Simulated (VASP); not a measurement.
Computed with PBEsol GGA, VASP's PBE PAW potentials (set 64) (plane waves; VASP).

The input files of a VASP run:

File POSCAR:
```
SnS
4.060470
  0.0000000000   0.7071068491   0.7071068491
  0.7071068491   0.0000000000   0.7071068491
  0.7071068491   0.7071068491   0.0000000000
Sn S
1 1
Direct
  0.5000000000   0.5000000000   0.5000000000
  0.0000000000   0.0000000000   0.0000000000
```

KPOINTS:
```
K-points
0
G
 14 14 14
0 0 0
```

**INCAR**
```
SYSTEM = SnS
PREC = Accurate
ENCUT = 400
EDIFF = 1E-8
NELM = 100
ALGO = Normal
LREAL = .FALSE.
LASPH = .TRUE.
ISMEAR = 0
SIGMA = 0.01
GGA = PS
LMAXMIX = 4
LWAVE = .FALSE.
LCHARG = .FALSE.
IBRION = 8
NSW = 1
LEPSILON = .TRUE.
```

POTCAR, in this order: Sn_d S (PBE.64 set). Program: vasp_std.

Output of the run:

### OUTCAR
```


 HEAD OF MICROSCOPIC STATIC DIELECTRIC TENSOR (INDEPENDENT PARTICLE, excluding Hartree and local field effects)
 ------------------------------------------------------
         756.726072     0.000000     0.000000
          -0.000000   756.726072    -0.000000
          -0.000000     0.000000   756.726072
 ------------------------------------------------------

 MACROSCOPIC STATIC DIELECTRIC TENSOR (including local field effects in DFT)
 ------------------------------------------------------
         751.655742    -0.000000     0.000000
          -0.000000   751.655742    -0.000000
           0.000000    -0.000000   751.655742
 ------------------------------------------------------

 PIEZOELECTRIC TENSOR (including local field effects)  for field in x, y, z        (e  Angst)
          XX          YY          ZZ          XY          YZ          ZX
  --------------------------------------------------------------------------------
  x     0.00000     0.00000     0.00000     0.00000     0.00000     0.00000
  y     0.00000     0.00000     0.00000     0.00000     0.00000     0.00000
  z     0.00000     0.00000     0.00000     0.00000     0.00000     0.00000

 PIEZOELECTRIC TENSOR (including local field effects)  for field in x, y, z        (C/m^2)
          XX          YY          ZZ          XY          YZ          ZX
  --------------------------------------------------------------------------------
  x     0.00000     0.00000     0.00000     0.00000     0.00000     0.00000
  y     0.00000     0.00000     0.00000     0.00000     0.00000     0.00000
  z     0.00000     0.00000     0.00000     0.00000     0.00000     0.00000

 BORN EFFECTIVE CHARGES (including local field effects) (in |e|, cummulative output)
 ---------------------------------------------------------------------------------
 ion    1
    1     4.39252     0.00000     0.00000
    2     0.00000     4.39252     0.00000
    3     0.00000     0.00000     4.39252
 ion    2
    1    -4.39252     0.00000     0.00000
    2     0.00000    -4.39252     0.00000
    3     0.00000     0.00000    -4.39252

   1 f  =    0.719054 THz     4.517951 2PiTHz   23.985065 cm-1     2.973768 meV

   2 f  =    0.719054 THz     4.517951 2PiTHz   23.985065 cm-1     2.973768 meV

   3 f  =    0.719054 THz     4.517951 2PiTHz   23.985065 cm-1     2.973768 meV

   4 f/i=    0.109627 THz     0.688808 2PiTHz    3.656767 cm-1     0.453381 meV

   5 f/i=    0.109627 THz     0.688808 2PiTHz    3.656767 cm-1     0.453381 meV

   6 f/i=    0.109627 THz     0.688808 2PiTHz    3.656767 cm-1     0.453381 meV

 MACROSCOPIC STATIC DIELECTRIC TENSOR IONIC CONTRIBUTION
 ------------------------------------------------------
        1106.668324    -0.000000    -0.000000
          -0.000000  1106.668324     0.000000
          -0.000000     0.000000  1106.668324
 ------------------------------------------------------

 ELASTIC MODULI CONTR FROM IONIC RELAXATION (kBar)
 Direction    XX          YY          ZZ          XY          YZ          ZX
 --------------------------------------------------------------------------------
 XX           0.0000      0.0000      0.0000      0.0000      0.0000      0.0000
 YY           0.0000      0.0000      0.0000      0.0000      0.0000      0.0000
 ZZ           0.0000      0.0000      0.0000      0.0000      0.0000      0.0000
 XY           0.0000      0.0000      0.0000      0.0000      0.0000      0.0000
 YZ           0.0000      0.0000      0.0000      0.0000      0.0000      0.0000
 ZX           0.0000      0.0000      0.0000      0.0000      0.0000      0.0000
 --------------------------------------------------------------------------------

 PIEZOELECTRIC TENSOR IONIC CONTR  for field in x, y, z        (C/m^2)
          XX          YY          ZZ          XY          YZ          ZX
  --------------------------------------------------------------------------------
  x     0.00000     0.00000     0.00000     0.00000     0.00000     0.00000
  y     0.00000     0.00000     0.00000     0.00000     0.00000     0.00000
  z     0.00000     0.00000     0.00000     0.00000     0.00000     0.00000
```
(Selected blocks of OUTCAR.)

The dielectric response may not be converged in the k-mesh; for small gaps it tends to come out too large.

The structure comes from a computed database's SnS entry (Fm-3m); how it stands against other phases isn't given here. It was relaxed first.
